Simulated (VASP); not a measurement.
# Si8GeSb3S2 in VASP: a series of runs, part 2 of 2

VASP 6.6.1.

## (3) Single point, PBE+D3(BJ)

Input file INCAR:

```
  ALGO = Normal
  EDIFF = 1E-7
  ENCUT = 520
  GGA = PE
  ISIF = 2
  ISMEAR = -1
  IVDW = 12
  LASPH = True
  LCHARG = False
  LREAL = False
  LWAVE = False
  NBANDS = 50
  NELM = 60
  PREC = Accurate
  SIGMA = 0.1637
```

Input file KPOINTS:

```
k-points
0
Gamma
  3 4 3
```

Input file POSCAR:

```
Si8GeSb3S2
1.0
    6.9844320000     -0.0408370000     -0.0068710000
   -0.0408370000      6.8442120000     -0.2202700000
   -0.0068710000     -0.2202700000      7.0988770000
Ge S Sb Si
1 2 3 8
Direct
    0.4519784335      0.4929580381      0.7408718452
    0.6254884997      0.6560226382      0.4409390679
    0.3061945835      0.4495082938      0.1849392152
    0.9994215713      0.3336463544      0.5502345371
    0.1393100072      0.0970920309      0.0828863775
    0.9187989670      0.9060312793      0.3177358267
    0.3195857541      0.8026531356      0.2861281676
    0.5658323023      0.8169831430      0.0445694111
    0.1212392759      0.7574852772      0.6342698378
    0.7198885714      0.1329652718      0.1389215650
    0.4591023704      0.1811724161      0.4922543742
    0.7364282071      0.8648258835      0.6971343357
    0.3329901035      0.0072596142      0.7663918485
    0.7717261229      0.5269870188      0.0296730821
```

Potentials or basis: VASP PAW PBE potentials, release 64 (Ge_d, S, Sb, Si).

Launch:

```sh
$ cat potpaw_PBE.64/Ge_d/POTCAR potpaw_PBE.64/S/POTCAR potpaw_PBE.64/Sb/POTCAR potpaw_PBE.64/Si/POTCAR > POTCAR
$ mpirun -np 1 vasp_std > vasp.out
```

It took 20 min on 1 thread of AMD EPYC, shared host; peak memory 0.53 GiB.

Results (log left out):

| Quantity | Value |
| --- | --- |
| Free energy | -64.6456 eV |
| Pressure | -3.8 GPa |
| Largest force | 2.607 eV/Å |
| Band gap on the k mesh | zero (an odd number of electrons rules out a gap without spin polarisation) |
| Dispersion energy per atom | -0.369 eV |

Forces on the atoms (eV/Å):
```
Ge   0.154 -0.130 -0.098
S   -0.160  0.246  1.172
S   -0.313  0.186 -0.066
Sb   0.408  0.087  0.213
Sb   1.187  1.802 -1.417
Sb  -0.582 -1.829  1.765
Si   0.760 -0.832  0.538
Si   0.064  0.282 -0.885
Si  -0.184 -0.471 -0.079
Si  -0.981  1.217 -0.524
Si  -0.246 -0.077 -0.002
Si  -0.186 -0.194 -0.149
Si   0.324 -0.303 -0.099
Si  -0.245  0.017 -0.370
```

Stress tensor (GPa, compression positive):
```
-3.03  0.54 -0.42
 0.54 -4.89 -1.85
-0.42 -1.85 -3.44
```

Levels at points of the mesh, in eV from the Fermi level:
```tsv
k point	band 32	band 33	band 34	band 35	band 36	band 37	band 38	band 39	band 40	band 41
(0.00, 0.00, 0.00)	-1.14	-0.94	-0.74	-0.38	0.01	0.29	0.63	0.92	1.19	1.44
(0.00, 0.50, 0.00)	-1.35	-1.13	-0.53	-0.27	-0.20	0.09	0.28	0.75	0.88	0.94
```

Caveat: the atoms stand as in a frame of molecular dynamics; spin-orbit coupling is left out, which moves the levels of the heavy elements; an odd number of electrons without spin polarisation forces a metal; a magnetic or distorted state may lie lower.

## (4) Molecular dynamics, PBE+D3(BJ)

Input file INCAR:

```
ALGO = Normal
EDIFF = 1E-5
ENCUT = 520
GGA = PE
IBRION = 0
ISIF = 2
ISMEAR = -1
ISYM = 0
IVDW = 12
LANGEVIN_GAMMA = 30 30 30 30
LASPH = True
LCHARG = False
LREAL = False
LWAVE = False
MDALGO = 3
NELM = 60
NELMIN = 4
NSW = 40
POTIM = 3.0
PREC = Accurate
RANDOM_SEED = 33354 0 0
SIGMA = 0.1637
TEBEG = 1900.0
TEEND = 1900.0
```

Input file KPOINTS:

```
Automatic mesh
0
Gamma
  1 1 1
  0.25 0.25 0.25
```

Input file POSCAR:

```
Si8GeSb3S2
1.0
    6.9844320000     -0.0408370000     -0.0068710000
   -0.0408370000      6.8442120000     -0.2202700000
   -0.0068710000     -0.2202700000      7.0988770000
Ge S Sb Si
1 2 3 8
Direct
    0.4139507997      0.4265400386      0.5191666845
    0.4327642278      0.8214596080      0.4976587249
    0.2398557525      0.5616887790      0.1212247584
    0.9689828403      0.4833392761      0.5371801101
    0.2559078139      0.1770018651      0.1289898418
    0.8795962650      0.8470143610      0.3426577185
    0.2930262577      0.8638714485      0.2545674689
    0.6200945637      0.1029180517      0.1711721791
    0.9379104660      0.8222063208      0.8308327735
    0.8592877464      0.3763341369      0.1595274745
    0.1330445065      0.0320765027      0.6102002698
    0.8516936660      0.1770713505      0.7614502056
    0.2607645570      0.6523812486      0.7865883855
    0.6683519783      0.5440714823      0.8756381194
```

Launch:

```sh
$ cat potpaw_PBE.64/Ge_d/POTCAR potpaw_PBE.64/S/POTCAR potpaw_PBE.64/Sb/POTCAR potpaw_PBE.64/Si/POTCAR > POTCAR
$ mpirun -np 1 vasp_std > vasp.out
```

Wall time 33 min (1 thread of AMD EPYC, shared host); peak memory 0.44 GiB.

The run converged. Its results:

```
Dispersion energy per atom : -0.340 eV
```

The path:
| step | potential energy change (eV) | largest force (eV/Å) | pressure (GPa) | volume (Å³) | temperature (K) |
| --- | --- | --- | --- | --- | --- |
| 1 | 0.0000 | 2.4652 | -1.42 | 339.00 | 1782 |
| 2 | -0.0971 | 2.4524 | -1.69 | 339.00 | 1775 |
| 3 | -0.2253 | 2.0321 | -1.94 | 339.00 | 1647 |
| 4 | -0.3078 | 1.4837 | -1.93 | 339.00 | 1327 |
| 5 | -0.3174 | 1.3618 | -1.87 | 339.00 | 1478 |
| 6 | -0.2080 | 2.4107 | -1.50 | 339.00 | 1626 |
| 7 | 0.0718 | 4.4944 | -0.93 | 339.00 | 1378 |
| 8 | 0.2225 | 5.7684 | -0.61 | 339.00 | 1593 |
| 9 | 0.1670 | 5.7737 | -0.46 | 339.00 | 1948 |
| 10 | -0.0300 | 5.0843 | -0.35 | 339.00 | 2029 |
| 11 | -0.2546 | 4.0348 | -0.29 | 339.00 | 1832 |
| 12 | -0.5101 | 2.6927 | -0.32 | 339.00 | 1852 |
| 13 | -0.6771 | 2.0176 | -0.41 | 339.00 | 2015 |
| 14 | -0.7088 | 2.4793 | -0.32 | 339.00 | 2063 |
| 15 | -0.6117 | 3.1426 | -0.05 | 339.00 | 2174 |
| 16 | -0.5131 | 3.3539 | 0.23 | 339.00 | 2268 |
| 17 | -0.4378 | 3.3373 | 0.51 | 339.00 | 1991 |
| 18 | -0.3394 | 3.1469 | 0.82 | 339.00 | 1663 |
| 19 | -0.2526 | 2.9719 | 1.18 | 339.00 | 1447 |
| 20 | -0.1864 | 3.3386 | 1.45 | 339.00 | 1538 |
| 21 | -0.0902 | 3.5605 | 1.74 | 339.00 | 1797 |
| 22 | 0.0455 | 3.6837 | 2.09 | 339.00 | 2029 |
| 23 | 0.1270 | 3.4017 | 2.29 | 339.00 | 2000 |
| 24 | 0.2192 | 3.6573 | 2.49 | 339.00 | 1805 |
| 25 | 0.2084 | 3.9656 | 2.61 | 339.00 | 1803 |
| 26 | 0.1353 | 3.8409 | 2.65 | 339.00 | 1807 |
| 27 | 0.0423 | 3.4651 | 2.47 | 339.00 | 2096 |
| 28 | -0.1990 | 2.8669 | 1.98 | 339.00 | 2453 |
| 29 | -0.4204 | 2.2822 | 1.41 | 339.00 | 2335 |
| 30 | -0.6077 | 2.3753 | 1.14 | 339.00 | 2365 |
| 31 | -0.6747 | 2.3163 | 1.08 | 339.00 | 2353 |
| 32 | -0.7296 | 1.9674 | 0.91 | 339.00 | 2221 |
| 33 | -0.7056 | 2.2862 | 0.86 | 339.00 | 2124 |
| 34 | -0.6133 | 3.1337 | 0.83 | 339.00 | 1670 |
| 35 | -0.4653 | 3.9287 | 1.06 | 339.00 | 1293 |
| 36 | -0.4296 | 4.1601 | 1.11 | 339.00 | 1362 |
| 37 | -0.5063 | 3.9020 | 0.91 | 339.00 | 1545 |
| 38 | -0.6403 | 3.1549 | 0.55 | 339.00 | 1635 |
| 39 | -0.6866 | 2.1618 | 0.29 | 339.00 | 1632 |
| 40 | -0.5059 | 3.4847 | 0.51 | 339.00 | 1522 |

Caveat: the k points lie up to 0.92 Å⁻¹ apart, too coarse for converged energies, forces and pressures; spin-orbit coupling is left out, which moves the levels of the heavy elements.

## (5) The runs side by side

```csv
task,cell,k mesh,cutoff (eV),smearing,gap on the mesh (eV),pressure (GPa),largest force (eV/Å)
relaxation of cell and atoms,"relaxed, atomic positions A","2 × 2 × 2, shifted",600,gaussian 0.1 eV,none,0.0,0.04
single point,"as given, atomic positions B",3 × 4 × 3,520,fermi-dirac 0.1637 eV,none,-3.8,2.61
molecular dynamics,"as given, atomic positions C","1 × 1 × 1, shifted",520,fermi-dirac 0.1637 eV,-,-,-
```

Alike in all rows: level PBE+D3(BJ); potentials or basis VASP PAW PBE potentials, release 64 (Ge_d, S, Sb, Si); no spin polarisation.

Caveats: some runs use coarse meshes; spin-orbit coupling is left out, which moves the levels of the heavy elements; an odd number of electrons without spin polarisation forces a metal (at least some runs); a magnetic or distorted state may lie lower (at least some runs); the atoms stand as in a frame of molecular dynamics (at least some runs).

Absolute energies hang on the potentials; compare differences alone.
